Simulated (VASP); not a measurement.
Input of a VASP 6.6.1 run:

INCAR

```
  PREC = Accurate
  ENCUT = 520
  EDIFF = 1E-6
  ISMEAR = 0
  SIGMA = 0.01
  LREAL = False
  LASPH = True
  NELM = 150
  ALGO = Normal
  ISIF = 2
  LWAVE = False
  LCHARG = False
  MAGMOM = 0 0 0 0 0 0
  LORBIT = 11
  LSORBIT = True
  GGA_COMPAT = False
  LORBMOM = True
  GGA = PE
  NBANDS = 42
```

The input KPOINTS:

```
regular mesh
0
Gamma
  8 8 8
```

POSCAR

```
LuSb
1.0
    0.0000000000      3.3719777722      3.3719777722
    3.3719777722      0.0000000000      3.3719777722
    3.3719777722      3.3719777722      0.0000000000
Lu Sb
1 1
Direct
    0.0000000000      0.0000000000      0.0000000000
    0.7500000000      0.7500000000      0.7500000000
```

Potentials or basis: VASP PAW PBE potentials, release 64 (Lu, Sb).

Run with:

```sh
$ cat potpaw_PBE.64/Lu/POTCAR potpaw_PBE.64/Sb/POTCAR > POTCAR
$ mpirun -np 1 vasp_ncl > vasp.out
```

**Question.** Predict the net moment.

**Answer.** 0.00 μB per cell.

**Question.** What does it give for the pressure?

**Answer.** 1.9 GPa.

Moments on the atoms (μB; x, y, z):
```
Lu  0.00 0.00 0.00
Sb  0.00 0.00 0.00
```

The PBE single point with spin-orbit coupling behind this (2 atoms in its input) took 3.7 min on one MPI rank of Intel Xeon 6975P-C (Granite Rapids). The host was shared with other jobs.
